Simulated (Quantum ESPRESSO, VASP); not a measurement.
# One structure in several programs: DyAl₂Si₂ (P-3m1, 5 atoms in the cell)

Self-consistent single point, at a second geometry (lattice scaled by 0.98). First geometry:

```
CELL_PARAMETERS angstrom
      4.25015     0.00000     0.00000
     -2.12508     3.68074     0.00000
      0.00000     0.00000     6.72273
ATOMIC_POSITIONS crystal
  Dy 0.00000 0.00000 0.00000
  Al 0.66667 0.33333 0.35720
  Al 0.33333 0.66667 0.64280
  Si 0.66667 0.33333 0.73936
  Si 0.33333 0.66667 0.26064
```
Moments meant for the start (each program seeds them in its own way; μB, in the order of the atoms Dy Al Al Si Si): 5.0 0.0 0.0 0.0 0.0.

Shared settings, as Quantum ESPRESSO writes them: occupations = smearing; smearing = fermi-dirac; degauss = 0.0073499 Ry; nspin = 2; K_POINTS = automatic 8 8 4 0 0 0. Potentials and cutoffs stand in the table.

```csv
code,model,ΔF from the first geometry (meV/atom),pressure (GPa),largest force (eV/Å),size of the net moment (μB/atom),cutoff
Quantum ESPRESSO,"PBEsol, SSSP 1.1.2 efficiency (PBE) pseudopotentials",-11.4,-0.15,0.367,0.92,50 Ry
VASP,"PBEsol, VASP's PBE PAW potentials (set 64)",-15.3,-0.13,0.345,0.92,300 eV
```

For Quantum ESPRESSO (by 0.5 GPa) the energy change implies a higher mean pressure, against the two pressures, than for the other programs: a sign of finite-basis (Pulay) stress.

Size of the force on each atom (eV/Å): Sizes of forces hide their directions.

| code | Dy1 | Al2 | Al3 | Si4 | Si5 |
|---|---|---|---|---|---|
| Quantum ESPRESSO | 0.000 | 0.062 | 0.062 | 0.367 | 0.367 |
| VASP | 0.000 | 0.065 | 0.065 | 0.345 | 0.345 |

On Quantum ESPRESSO's run: spin-orbit coupling is off. With one magnetic atom in the cell only a parallel order is possible. With U or open f shells several self-consistent states can exist. The f electrons are in the valence without U or exact exchange, which can misplace them near the Fermi level. Spin-orbit terms, which matter for f shells, are left out.

The spread over the programs that give each value: ΔF from the first geometry within 3.9 meV/atom; pressure within 0.02 GPa; largest force within 0.022 eV/Å; size of the net moment within 0.00 μB/atom.

VASP's run is marked for a possible Pulay error in its stress at this cutoff; no cutoff test was made.

The starting cell comes from a database of computed structures (which also holds hypothetical and non-ambient phases and stackings), without a prior relaxation at this level. Its lattice was rescaled by a random factor within 2.5 % of one. For this run, on top of that: lattice scaled by 0.98.

Left out of this page: unnamed code (with a known weakness of the program); Elk and FLEUR (not drawn, or without a comparable value).
